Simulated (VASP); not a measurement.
Level of theory: HSE06 screened hybrid, VASP's PBE PAW potentials (set 64) (plane waves; VASP).

VASP ran on this input.

**INCAR**
```
AEXX  =  0.25
ALGO  =  Normal
EDIFF  =  1E-6
ENCUT  =  520
GGA  =  PE
HFSCREEN  =  0.2
ISIF  =  2
ISMEAR  =  0
ISYM  =  3
LASPH  =  .TRUE.
LCHARG  =  .FALSE.
LHFCALC  =  .TRUE.
LREAL  =  .FALSE.
LWAVE  =  .FALSE.
NELM  =  60
PREC  =  Accurate
PRECFOCK  =  Fast
SIGMA  =  0.05
SYSTEM  =  LiCl
```

### KPOINTS
```
Automatic mesh
0
Gamma
6 6 6
0 0 0
```

File POSCAR:
```
LiCl
1
    0.0000000000     2.5175362994     2.5175362994
    2.5175362994     0.0000000000     2.5175362994
    2.5175362994     2.5175362994     0.0000000000
Li Cl
1 1
Direct
  0.0000000000   0.0000000000   0.0000000000
  0.5000000000   0.5000000000   0.5000000000
```

POTCAR, in this order: Li_sv Cl (PBE.64 set). Program: vasp_std. Read from the step before: WAVECAR.

Output of the run:

**OUTCAR**
```
 ion  position               nearest neighbor table
   1  0.000  0.000  0.000-   2 2.52   2 2.52   2 2.52   2 2.52   2 2.52   2 2.52
   2  0.500  0.500  0.500-   1 2.52   1 2.52   1 2.52   1 2.52   1 2.52   1 2.52
  LATTYP: Found a face centered cubic cell.
 ALAT       =     5.0350725988
 Subroutine PRICEL returns:
 Original cell was already a primitive cell.
 Subroutine GETGRP returns: Found 48 space group operations
The static configuration has the point symmetry O_h .
The dynamic configuration has the point symmetry O_h .
 Subroutine INISYM returns: Found 48 space group operations
 Subroutine IBZKPT returns following result:
 Found     16 irreducible k-points:

 Following reciprocal coordinates:
            Coordinates               Weight
  0.000000  0.000000  0.000000      1.000000
  0.166667  0.000000  0.000000      8.000000
  0.333333  0.000000  0.000000      8.000000
  0.500000  0.000000  0.000000      4.000000
  0.166667  0.166667  0.000000      6.000000
  0.333333  0.166667  0.000000     24.000000
  0.500000  0.166667  0.000000     24.000000
 -0.333333  0.166667  0.000000     24.000000
 -0.166667  0.166667  0.000000     12.000000
  0.333333  0.333333  0.000000      6.000000
  0.500000  0.333333  0.000000     24.000000
 -0.333333  0.333333  0.000000     12.000000
  0.500000  0.500000  0.000000      3.000000
  0.500000  0.333333  0.166667     24.000000
 -0.333333  0.333333  0.166667     24.000000
 -0.333333  0.500000  0.166667     12.000000
 Subroutine IBZKPT_HF returns following result:
   k-points           NKPTS =     16   k-points in BZ     NKDIM =    216   number of bands    NBANDS=      9
   number of dos      NEDOS =    301   number of ions     NIONS =      2
   total plane-waves  NPLWV =  21952
   dimension x,y,z NGX =    28 NGY =   28 NGZ =   28
   dimension x,y,z NGXF=    56 NGYF=   56 NGZF=   56
   ions per type =               1   1
   PREC   = accura    normal or accurate (medium, high low for compatibility)
   ISTART =      1    job   : 0-new  1-cont  2-samecut
   ICHARG =      0    charge: 1-file 2-atom 10-const
   ISPIN  =      1    spin polarized calculation?
   LNONCOLLINEAR =      F non collinear calculations
   LSORBIT =      F    spin-orbit coupling
   INIWAV =      1    electr: 0-lowe 1-rand  2-diag
   ENCUT  =  520.0 eV  38.22 Ry    6.18 a.u.   6.62  6.62  6.62*2*pi/ulx,y,z
   NELM   =     60;   NELMIN=  2; NELMDL=  0     # of ELM steps
   EDIFF  = 0.1E-05   stopping-criterion for ELM
   LREAL  =      F    real-space projection
   NLSPLINE    = F    spline interpolate recip. space projectors
   LMAXMIX     =    2 max onsite mixed and CHGCAR
   VOSKOWN=      0    Vosko Wilk Nusair interpolation
   EDIFFG = 0.1E-04   stopping-criterion for IOM
   NSW    =      0    number of steps for IOM
   NBLOCK =      1;   KBLOCK =      1    inner block; outer block
   IBRION =     -1    ionic relax: 0-MD 1-quasi-New 2-CG
   NFREE  =      0    steps in history (QN), initial steepest desc. (CG)
   ISIF   =      2    stress and relaxation
   ISYM   =      3    0-nonsym 1-usesym 2-fastsym
   TEIN   =    0.0    initial temperature
   TEBEG  =    0.0;   TEEND  =   0.0 temperature during run
   SMASS  =  -3.00    Nose mass-parameter (am)
   PSTRESS=    0.0 pullay stress
   NELECT =      10.0000    total number of electrons
   EFERMI =   0.00;   METHOD = LEGACY
   ISMEAR =     0;   SIGMA  =   0.05  broadening in eV -4-tet -1-fermi 0-gaus
   IALGO  =     38    algorithm
   LDIAG  =      T    sub-space diagonalisation (order eigenvalues)
   IMIX   =      1    mixing-type and parameters
     AMIX     =   0.40;   BMIX     =  1.00
     AMIX_MAG =   1.60;   BMIX_MAG =  1.00
     AMIN     =   0.10
   GGA     = PE    functional components
   VOSKOWN =     0    Vosko Wilk Nusair interpolation
...
```

File OSZICAR:
```
       N       E                     dE             d eps       ncg     rms          rms(c)
DAV:   1    -0.846696361445E+01   -0.84670E+01   -0.13991E-01   288   0.382E+00    0.451E-01
DAV:   2    -0.846815435614E+01   -0.11907E-02   -0.41682E-03   390   0.660E-01    0.299E-01
DAV:   3    -0.846807495701E+01    0.79399E-04   -0.87046E-05   391   0.108E-01    0.177E-01
DAV:   4    -0.846804295115E+01    0.32006E-04   -0.19994E-05   340   0.449E-02    0.105E-01
DAV:   5    -0.846803494505E+01    0.80061E-05   -0.95217E-06   408   0.295E-02    0.625E-02
DAV:   6    -0.846803299675E+01    0.19483E-05   -0.25107E-06   288   0.165E-02    0.370E-02
DAV:   7    -0.846803255556E+01    0.44119E-06   -0.97080E-07   243   0.111E-02
   1 F= -.84680326E+01 E0= -.84680326E+01  d E =-.258000E-15
```

File OUTCAR:
```
------------------------ aborting loop because EDIFF is reached ----------------------------------------
  FORCE on cell =-STRESS in cart. coord.  units (eV):
  Direction    XX          YY          ZZ          XY          YZ          ZX
  --------------------------------------------------------------------------------------
  Total        0.3305173      0.3305173      0.3305173      0.0000000     -0.0000000     -0.0000000
  in kB       16.5938632     16.5938632     16.5938632      0.0000000     -0.0000000     -0.0000000
  external PRESSURE =      16.5938632 kB  Pullay stress =       0.0000000 kB
  volume of cell :       31.91
      direct lattice vectors                 reciprocal lattice vectors
     0.000000000  2.517536299  2.517536299    -0.198606868  0.198606868  0.198606868
     2.517536299  0.000000000  2.517536299     0.198606868 -0.198606868  0.198606868
     2.517536299  2.517536299  0.000000000     0.198606868  0.198606868 -0.198606868
  FREE ENERGIE OF THE ION-ELECTRON SYSTEM (eV)
  ---------------------------------------------------
  free  energy   TOTEN  =        -8.4680325556 eV

  energy  without entropy=       -8.4680325556  energy(sigma->0) =       -8.46803256

  exchange ACFDT corr.  =         0.00000000  see jH, gK, PRB 81, 115126
```
(Selected blocks of OUTCAR.)

The compound is LiCl in the rock salt structure. This cell is one point of a volume scan, at 0.94 of the reference volume. The cell's shape comes from a PBE relaxation.
